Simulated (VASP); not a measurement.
A convergence study with VASP on Be2C (antifluorite): a few settings are varied, all else stays as given below, so the limit is that of these other settings. The cell's lengths are 1 % over those of the tabulated start and one atom is moved, so it is off equilibrium.

```yaml
crystal:
  lattice:
    - [0.00000, 2.19170, 2.19170]
    - [2.19170, 0.00000, 2.19170]
    - [2.19170, 2.19170, 0.00000]
  atoms:
    - { symbol: Be, position: [0.25000, 0.25000, 0.25000] }
    - { symbol: Be, position: [0.75000, 0.75000, 0.75000] }
    - { symbol: C, position: [0.98617, 0.01383, 0.01383] }
```

The numbers are results of PBE GGA, VASP's PBE PAW potentials (set 64) (plane waves; VASP), not measurements. The last row used: ADDGRID = .TRUE., 600 eV cut-off, 10×10×10 Γ-centred mesh, Gaussian smearing of 0.050 eV, potentials Be C.

Gaps are read on the run's mesh, which can miss a band edge.

| setting | E (eV/atom) | pressure (GPa) | gap on the mesh (eV) | plane waves |
|---|---|---|---|---|
| ADDGRID = unset, ENCUT = 300, PREC = Low | -5.8131 | -14.25 | 1.087 | 262 |
| ADDGRID = unset, ENCUT = 300, PREC = Normal | -5.8131 | -14.25 | 1.087 | 262 |
| ADDGRID = .TRUE., ENCUT = 300, PREC = Normal | -5.8131 | -14.25 | 1.087 | 262 |
| ADDGRID = .TRUE., ENCUT = 300, PREC = Accurate | … | … | 1.087 | 262 |
| ADDGRID = unset, ENCUT = 400, PREC = Low | -5.8085 | -7.54 | 1.109 | 392 |
| ADDGRID = unset, ENCUT = 400, PREC = Normal | -5.8085 | -7.54 | 1.109 | 392 |
| ADDGRID = .TRUE., ENCUT = 400, PREC = Normal | -5.8085 | -7.54 | 1.109 | 392 |
| ADDGRID = .TRUE., ENCUT = 400, PREC = Accurate | -5.8083 | -7.56 | 1.109 | 392 |
| ADDGRID = unset, ENCUT = 500, PREC = Low | … | -6.37 | 1.110 | 548 |
| ADDGRID = unset, ENCUT = 500, PREC = Normal | -5.8076 | -6.37 | 1.110 | 548 |
| ADDGRID = .TRUE., ENCUT = 500, PREC = Normal | -5.8076 | -6.37 | 1.110 | 548 |
| ADDGRID = .TRUE., ENCUT = 500, PREC = Accurate | -5.8076 | -6.37 | 1.110 | 548 |
| ADDGRID = unset, ENCUT = 600, PREC = Low | -5.8080 | -6.50 | 1.111 | 725 |
| ADDGRID = unset, ENCUT = 600, PREC = Normal | -5.8079 | -6.50 | 1.111 | 725 |
| ADDGRID = .TRUE., ENCUT = 600, PREC = Normal | -5.8079 | -6.50 | 1.111 | 725 |
| ADDGRID = .TRUE., ENCUT = 600, PREC = Accurate | -5.8079 | -6.50 | 1.111 | 725 |

**Question.** Fill in the missing entries.

**Answer.** 
- ADDGRID = .TRUE., ENCUT = 300, PREC = Accurate, E (eV/atom): -5.8128
- ADDGRID = .TRUE., ENCUT = 300, PREC = Accurate, pressure (GPa): -14.23
- ADDGRID = unset, ENCUT = 500, PREC = Low, E (eV/atom): -5.8077

Left out are rungs that failed or repeat a setting and relaxations that didn't move; long series are thinned to 24 rows.

The compound is Be2C in the antifluorite structure. The cell was not relaxed at this level, it is distorted from the ideal structure.
